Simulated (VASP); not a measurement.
# CrN (P-6m2) in VASP: settings compared

Aim: see how the results for CrN move with the level of theory and the settings. Levels: r2SCAN, r2SCAN+U. Tasks: elastic constants, single point.

All numbers are computed with VASP 6.6.1; they aren't measurements. Logs are shortened: lines on timing, memory, paths and dates and some standing lists are left out, and cuts for length are marked.

### Step 1. Starting point

The structure is hexagonal, space group P-6m2 (No. 187). The conventional cell has a = 2.896 Å, b = 2.896 Å, c = 2.827 Å, α = 90.00°, β = 90.00°, γ = 120.00°. Cr (site symmetry -6m2) has 6 N at 2.19 Å as nearest neighbours. Around N (site symmetry -6m2) lie 6 Cr at 2.19 Å.

The cell comes from a database or a generator and needn't be the stable form of this composition.

### Step 2. Elastic constants, r2SCAN, collinear spin, ferromagnetic start

Input file POSCAR:

```
CrN
1.0
    2.8962474700      0.0000000000      0.0000000000
   -1.4481237300      2.5082238800      0.0000000000
    0.0000000000      0.0000000000      2.8265940400
Cr N
1 1
Direct
    0.0000000000      0.0000000000      0.0000000000
    0.6666666667      0.3333333333      0.5000000000
```

Input file INCAR.step1:

```
  PREC = Accurate
  ENCUT = 600
  EDIFF = 1E-8
  ISMEAR = 0
  SIGMA = 0.05
  LREAL = False
  LASPH = True
  NELM = 100
  ALGO = Normal
  ISIF = 3
  LWAVE = False
  LCHARG = False
  ISPIN = 2
  MAGMOM = 3 0
  LORBIT = 11
  LMAXMIX = 4
  METAGGA = R2SCAN
  LMIXTAU = True
  IBRION = 2
  NSW = 40
  EDIFFG = -0.002
```

Input file INCAR.step2:

```
  PREC = Accurate
  ENCUT = 600
  EDIFF = 1E-8
  ISMEAR = 0
  SIGMA = 0.05
  LREAL = False
  LASPH = True
  NELM = 100
  ALGO = Normal
  ISIF = 3
  LWAVE = False
  LCHARG = False
  ISPIN = 2
  MAGMOM = 3 0
  LORBIT = 11
  LMAXMIX = 4
  METAGGA = R2SCAN
  LMIXTAU = True
  IBRION = 6
  NFREE = 2
  POTIM = 0.015
  NSW = 1
```

Input file KPOINTS:

```
Automatic mesh
0
Gamma
  6 6 5
```

Potentials or basis: VASP PAW PBE potentials, release 64 (Cr_pv, N).

Started as:

```console
$ cat potpaw_PBE.64/Cr_pv/POTCAR potpaw_PBE.64/N/POTCAR > POTCAR
$ cp INCAR.step1 INCAR
$ mpirun -np 1 vasp_std > vasp.out
$ cp CONTCAR POSCAR
$ cp INCAR.step2 INCAR
$ mpirun -np 1 vasp_std > vasp.out
```

OUTCAR:

```text
PREC = Accurate
   ENCUT = 600
   EDIFF = 1E-8
   ISMEAR = 0
   LREAL = False
   LASPH = True
   NELM = 100
   ISIF = 3
   ISPIN = 2
   LORBIT = 11
   METAGGA = R2SCAN
   IBRION = 6
   NFREE = 2
   POTIM = 0.015
   NSW = 1

 ion  position               nearest neighbor table
   1  0.000  0.000  0.000-   2 2.01   2 2.01   2 2.01   2 2.01   2 2.01   2 2.01
   2  0.667  0.333  0.500-   1 2.01   1 2.01   1 2.01   1 2.01   1 2.01   1 2.01

  LATTYP: Found a hexagonal cell.
 ALAT       =     2.6734818447
 C/A-ratio  =     0.9641402424

  Lattice vectors:

 A1 = (   2.6734818447,  -0.0000000004,   0.0000000000)
 A2 = (  -1.3367409181,   2.3153031907,   0.0000000000)
 A3 = (   0.0000000000,   0.0000000000,   2.5776114338)

Analysis of symmetry for initial positions (statically):
=====================================================================
 Subroutine PRICEL returns:
 Original cell was already a primitive cell.

 Routine SETGRP: Setting up the symmetry group for a
 hexagonal supercell.

 Subroutine GETGRP returns: Found 12 space group operations
 (whereof 12 operations were pure point group operations)
 out of a pool of 24 trial point group operations.

The static configuration has the point symmetry D_3h.

Analysis of symmetry for dynamics (positions and initial velocities):
=====================================================================
 Subroutine PRICEL returns:
 Original cell was already a primitive cell.

 Routine SETGRP: Setting up the symmetry group for a
 hexagonal supercell.

 Subroutine GETGRP returns: Found 12 space group operations
 (whereof 12 operations were pure point group operations)
 out of a pool of 24 trial point group operations.

The dynamic configuration has the point symmetry D_3h.

Analysis of structural, dynamic, and magnetic symmetry:
=====================================================================
 Subroutine PRICEL returns:
 Original cell was already a primitive cell.

 Routine SETGRP: Setting up the symmetry group for a
 hexagonal supercell.

 Subroutine GETGRP returns: Found 12 space group operations
 (whereof 12 operations were pure point group operations)
 out of a pool of 24 trial point group operations.

The overall configuration has the point symmetry D_3h.

 Subroutine INISYM returns: Found 12 space group operations
 (whereof 12 operations are pure point group operations),
 and found     1 'primitive' translations

----------------------------------------------------------------------------------------

                                     Primitive cell

  volume of cell :      15.9552

  direct lattice vectors                    reciprocal lattice vectors
     2.673481845 -0.000000000  0.000000000     0.374044059  0.215954438  0.000000000
    -1.336740918  2.315303191  0.000000000     0.000000000  0.431908877  0.000000000
     0.000000000  0.000000000  2.577611434     0.000000000  0.000000000  0.387956069

  length of vectors
     2.673481845  2.673481840  2.577611434     0.431908876  0.431908877  0.387956069

  position of ions in fractional coordinates (direct lattice)
     0.000000000  0.000000000  0.000000000
     0.666666667  0.333333333  0.500000000

  ion indices of the primitive-cell ions
   primitive index   ion index
                 1           1
                 2           2

----------------------------------------------------------------------------------------

 KPOINTS: Automatic mesh

Automatic generation of k-mesh.
 Grid dimensions read from file:
 generate k-points for:    6    6    5

 Generating k-lattice:

  Cartesian coordinates                     Fractional coordinates (reciprocal lattice)
     0.062340676  0.035992406  0.000000000     0.166666667  0.000000000  0.000000000
[... 310 lines left out ...]
      1     -33.7824      1.00000
      2     -33.6130      1.00000
      3     -33.6129      1.00000
      4      -7.5680      1.00000
      5       7.2371      1.00000
      6       7.2371      1.00000
      7       7.9439      1.00000
      8       9.5401      1.00000
      9      12.1728      0.99966
     10      12.1728      0.99966
     11      14.1595      0.00000
     12      14.5363      0.00000
     13      14.5363      0.00000
     14      18.6186      0.00000
[... 377 lines left out ...]
      1     -34.0285      1.00000
      2     -33.8739      1.00000
      3     -33.7738      1.00000
      4      -4.7847      1.00000
      5       3.8141      1.00000
      6       5.9455      1.00000
      7       6.6424      1.00000
      8       9.8227      1.00000
      9      12.3170      0.24816
     10      12.9754      0.00000
     11      13.7247      0.00000
     12      14.1901      0.00000
     13      15.2860      0.00000
     14      23.1592      0.00000

 [... further k-points ...]

 spin component 2

 k-point     1 :       0.0000    0.0000    0.0000
  band No.  band energies     occupation
      1     -33.2919      1.00000
      2     -32.9298      1.00000
      3     -32.9298      1.00000
      4      -7.6737      1.00000
      5       7.3957      1.00000
      6       7.3957      1.00000
      7       8.0820      1.00000
      8       9.4051      1.00000
      9      12.9111      0.00000
     10      12.9112      0.00000
     11      14.7873      0.00000
     12      14.7874      0.00000
     13      15.0884      0.00000
     14      18.5801      0.00000
[... 377 lines left out ...]
      1     -33.3887      1.00000
      2     -33.3572      1.00000
      3     -33.0955      1.00000
      4      -4.8991      1.00000
      5       3.8173      1.00000
      6       6.0280      1.00000
      7       6.6694      1.00000
      8      10.1789      1.00000
      9      12.7726      0.00000
     10      13.3992      0.00000
     11      14.2843      0.00000
     12      15.1152      0.00000
     13      15.7296      0.00000
     14      23.2287      0.00000

 [... further k-points ...]

------------------------ aborting loop because EDIFF is reached ----------------------------------------

  FORCE on cell =-STRESS in cart. coord.  units (eV):
  Direction    XX          YY          ZZ          XY          YZ          ZX
  --------------------------------------------------------------------------------------
  -------------------------------------------------------------------------------------
  Total        0.0072059      0.0072059      0.0046256      0.0000000     -0.0000000      0.0000000
  in kB        0.7235954      0.7235954      0.4644911      0.0000000     -0.0000000      0.0000000
  external PRESSURE =       0.6372273 kB  Pullay stress =       0.0000000 kB
[... 17 lines left out ...]
  FREE ENERGIE OF THE ION-ELECTRON SYSTEM (eV)
  ---------------------------------------------------
  free  energy   TOTEN  =       -25.2146497632 eV

  energy  without entropy=      -25.2132866320  energy(sigma->0) =      -25.21396820

 INTERNAL STRAIN TENSORS FROM STRAINED CELLS
 ============================================

 INTERNAL STRAIN TENSOR FOR ION    1 for displacements in x,y,z  (eV/Angst):
          X           Y           Z          XY          YZ          ZX
  --------------------------------------------------------------------------------
  x    -0.00000     0.00000    -0.00000    -0.49764     0.00000     0.00000
  y    -0.48082     0.40759    -0.00000     0.00016     0.00012     0.00025
  z     0.00000     0.00000     0.00000     0.00000    -0.00095     0.00000

 INTERNAL STRAIN TENSORS FROM DISPLACED ATOMS
 ============================================

 INTERNAL STRAIN TENSOR FOR ION    1 for displacements in x,y,z  (eV/Angst):
          X           Y           Z          XY          YZ          ZX
  --------------------------------------------------------------------------------
  x    -0.00000     0.00000     0.00000    -0.54839     0.00000     0.00000
  y    -0.54839     0.54839     0.00000     0.00000     0.00000     0.00000
  z     0.00000     0.00000     0.00000     0.00000    -0.00000    -0.00000

 INTERNAL STRAIN TENSOR FOR ION    2 for displacements in x,y,z  (eV/Angst):
          X           Y           Z          XY          YZ          ZX
  --------------------------------------------------------------------------------
  x     0.00000    -0.00000     0.00000     0.51292     0.00000     0.00000
  y     0.51292    -0.51292    -0.00000    -0.00000     0.00000     0.00000
  z     0.00000     0.00000     0.00000     0.00000    -0.00000    -0.00000

 Eigenvectors and eigenvalues of the dynamical matrix
 ----------------------------------------------------

   1 f  =   17.291904 THz   108.648236 2PiTHz  576.795824 cm-1    71.513536 meV
             X         Y         Z           dx          dy          dz
      0.000000  0.000000  0.000000     0.421969    0.183374   -0.000000
      1.336741  0.771768  1.288806    -0.814304   -0.353871    0.000000
[... 21 lines left out ...]
   6 f/i=    0.009780 THz     0.061449 2PiTHz    0.326222 cm-1     0.040446 meV
             X         Y         Z           dx          dy          dz
      0.000000  0.000000  0.000000    -0.828683   -0.318748    0.000000
      1.336741  0.771768  1.288806    -0.429420   -0.165174    0.000000

--------------------------------------------------------------------------------------------------------

 ELASTIC MODULI CONTR FROM IONIC RELAXATION (kBar)
 Direction    XX          YY          ZZ          XY          YZ          ZX
 --------------------------------------------------------------------------------
 XX          -2.0969      2.0969      0.0000     -0.0000     -0.0000     -0.0000
 YY           2.0969     -2.0969     -0.0000     -0.0000      0.0000      0.0000
 ZZ           0.0000     -0.0000     -0.0000     -0.0000      0.0000      0.0000
 XY          -0.0000     -0.0000     -0.0000     -2.0969      0.0000      0.0000
 YZ          -0.0000      0.0000      0.0000      0.0000     -0.0000     -0.0000
 ZX          -0.0000      0.0000      0.0000      0.0000     -0.0000     -0.0000
 --------------------------------------------------------------------------------

 TOTAL ELASTIC MODULI (kBar)
 Direction    XX          YY          ZZ          XY          YZ          ZX
 --------------------------------------------------------------------------------
 XX        7354.4366   1980.7145   1460.7215      0.0000     -0.0000     -0.0000
 YY        1980.7145   7354.4366   1460.7215      0.0000      0.0000      0.0000
 ZZ        1460.7215   1460.7215   9920.9534      0.0000      0.0000     -0.0000
 XY           0.0000      0.0000      0.0000   2686.8611      0.0000      0.0000
 YZ          -0.0000     -0.0000      0.0000      0.0000   1624.5114      0.0000
 ZX           0.0000      0.0000      0.0000      0.0000      0.0000   1624.4156
 --------------------------------------------------------------------------------

 total charge

# of ion       s       p       d       tot
------------------------------------------
    1        0.482   6.456   4.363  11.301
    2        1.260   2.506   0.000   3.766
--------------------------------------------------
tot          1.742   8.962   4.363  15.067

 magnetization (x)

# of ion       s       p       d       tot
------------------------------------------
    1        0.001   0.003   0.431   0.435
    2       -0.005  -0.069   0.000  -0.075
--------------------------------------------------
tot         -0.005  -0.066   0.431   0.360
```

It took 17 min on 1 thread of Intel Xeon 6975P-C (Granite Rapids), shared host; peak memory 0.22 GiB.

What came out:

| Property | Result |
| --- | --- |
| Relaxed volume | 7.98 Å³/atom |
| Relaxed cell | a = 2.673 Å, b = 2.673 Å, c = 2.578 Å, α = 90.00°, β = 90.00°, γ = 120.00° |
| Space group after relaxing (to 0.05 Å) | P-6m2 (No. 187) |
| Net moment | 0.36 μB per cell |
| Site moments | Cr +0.43; N -0.07 μB |
| Valence electrons inside the program's atomic spheres | Cr 11.30; N 3.77 |
| Voigt bulk modulus | 383 GPa |
| Highest phonon frequency at Γ, LO-TO splitting left out | 577 cm⁻¹ |

The path:
```csv
step,energy change (eV),largest force (eV/Å),pressure (GPa),volume (Å³)
1,0.0000,0.0000,-48.38,20.53
2,0.5840,0.0000,156.69,12.61
3,-0.8511,0.0000,-8.53,16.39
4,-0.8595,0.0000,-2.42,16.15
5,-0.8597,0.0000,-0.56,16.07
6,-0.8697,0.0000,0.59,15.92
7,-0.8700,0.0000,0.33,15.94
8,-0.8700,0.0000,0.26,15.95
9,-0.8700,0.0000,-0.46,15.97
10,-0.8700,0.0000,0.01,15.96
11,-0.8700,0.0000,-0.01,15.96
12,-0.8700,0.0000,0.01,15.95
13,-0.8700,0.0000,0.00,15.96
```

Final structure:
```
Cr N
1.0
     2.67348    0.00000    0.00000
    -1.33674    2.31530    0.00000
     0.00000    0.00000    2.57761
Cr N
1 1
Direct
  0.00000 0.00000 0.00000
  0.66667 0.33333 0.50000
```

Phonon frequencies in cm⁻¹ (negative: imaginary):
```
              q point        frequencies
(0.000, 0.000, 0.000)  0 0 0 573 577 577
```

Elastic tensor in Voigt notation (GPa, in the Cartesian axes of the cell as first typed):
```
735 198 146   0   0   0
198 735 146   0   0   0
146 146 992   0   0   0
  0   0   0 162   0   0
  0   0   0   0 162   0
  0   0   0   0   0 269
```

Clamped-ion elastic tensor (GPa):
```
736 198 146   0   0   0
198 736 146   0   0   0
146 146 992   0   0   0
  0   0   0 162   0   0
  0   0   0   0 162   0
  0   0   0   0   0 269
```

Caveat: the k mesh is coarse (spacing up to 0.44 Å⁻¹), so the values aren't converged; the volume moved by over 15 % at a fixed basis, so the end points are rough; the PAW data sets were made with another functional, which shifts forces and pressure a little.

(Part 1 of 2 ends here.)
